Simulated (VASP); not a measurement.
Given a cell of Ru that is already compressed (its calculated pressure is about 5.1 GPa):

```
CELL_PARAMETERS angstrom
      1.33960    -2.32026     0.00000
      1.33960     2.32026     0.00000
      0.00000     0.00000     4.22384
ATOMIC_POSITIONS crystal
  Ru 0.33333 0.66667 0.25000
  Ru 0.66667 0.33333 0.75000
```

The numbers are results of PBEsol GGA, VASP's PBE PAW potentials (set 64) (plane waves; VASP 6.6.1), not measurements. Run with 500 eV cut-off, 16×16×9 Γ-centred mesh, first-order Methfessel-Paxton smearing of 0.10 eV, potentials Ru_pv.

**Question.** The ions, cell shape and volume at an external pressure of 10.0 GPa are relaxed. Predict the relaxed structure.

**Answer.** 
```
CELL_PARAMETERS angstrom
      1.33408    -2.31070     0.00000
      1.33408     2.31070     0.00000
      0.00000     0.00000     4.20630
ATOMIC_POSITIONS crystal
  Ru 0.33333 0.66667 0.25000
  Ru 0.66667 0.33333 0.75000
```
Space group P6_3/mmc (194), at a tolerance of 0.03 Å.

**Question.** How do energy and volume change from the first to the last step?

**Answer.** The energy (σ→0) changes by +7.6 meV/atom and the volume by -1.2 %, in 3 ionic steps.

The compound is Ru in the hcp structure. This run relaxes it under an external pressure of 10 GPa. Symmetry was kept, so distortions that lower it aren't found.
